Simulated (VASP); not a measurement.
VASP runs on HfO$_{2}$ (space group P4_2/nmc) share one base input (PBE GGA, plane waves, VASP's PBE PAW potentials (set 64)) and change the settings named in each case.

**POSCAR**
```
HfO2
1
    3.5334700000     0.0000000000     0.0000000000
    0.0000000000     3.5334700000     0.0000000000
    0.0000000000     0.0000000000     5.1361740000
Hf O
2 4
Direct
  0.5000000000   0.5000000000   0.5000000000
  0.0000000000   0.0000000000   0.0000000000
  0.0000000000   0.5000000000   0.6972100000
  0.0000000000   0.5000000000   0.1972100000
  0.5000000000   0.0000000000   0.8027900000
  0.5000000000   0.0000000000   0.3027900000
```

### INCAR
```
ENCUT  =  400   # plane-wave cut-off (eV)
ALGO  =  Normal
LASPH  =  .TRUE.   # aspherical one-centre terms
GGA  =  PE
SYSTEM  =  HfO2
ISMEAR  =  -1   # Fermi-Dirac
LMAXMIX  =  6
NELM  =  100   # most electronic steps
SIGMA  =  0.01
LCHARG  =  .FALSE.
LWAVE  =  .FALSE.
LREAL  =  .FALSE.   # projection in real space or not
ISIF  =  2
PREC  =  Accurate
EDIFF  =  1E-6
```

File KPOINTS:
```
Automatic mesh
0
Gamma
8 8 5
0 0 0
```

POTCAR, in this order: Hf_pv O (PBE.64 set). Program: vasp_std.

Question: The input is changed, and against the base run the pressure increases by 0.04 GPa; the largest force drops by 0.013 eV/Å; the band gap drops by 0.04 eV. Which change was made?
(A) GGA = PS
(B) KPOINTS 1×1×1 Γ-centred mesh
(C) GGA_COMPAT = .FALSE., LNONCOLLINEAR = .TRUE., LSORBIT = .TRUE., MAGMOM = 0.0 0.0 0.0 0.0 0.0 0.0 0.0 0.0 0.0 0.0 0.0 0.0 0.0 0.0 0.0 0.0 0.0 0.0, program vasp_ncl
(D) LDAU = .TRUE., LDAUJ = 0 0, LDAUL = 2 -1, LDAUTYPE = 2, LDAUU = 4.0 0

Answer: C, GGA_COMPAT = .FALSE., LNONCOLLINEAR = .TRUE., LSORBIT = .TRUE., MAGMOM = 0.0 0.0 0.0 0.0 0.0 0.0 0.0 0.0 0.0 0.0 0.0 0.0 0.0 0.0 0.0 0.0 0.0 0.0, program vasp_ncl

At this cut-off the stress carries a Pulay error, which pulls relaxed volumes low. Unless said otherwise, spin-orbit coupling is left out, though it shifts the bands of the heavy elements here.

The structure comes from a computed database's HfO2 entry; how it stands against other phases isn't given here. The cell was not relaxed at this level.
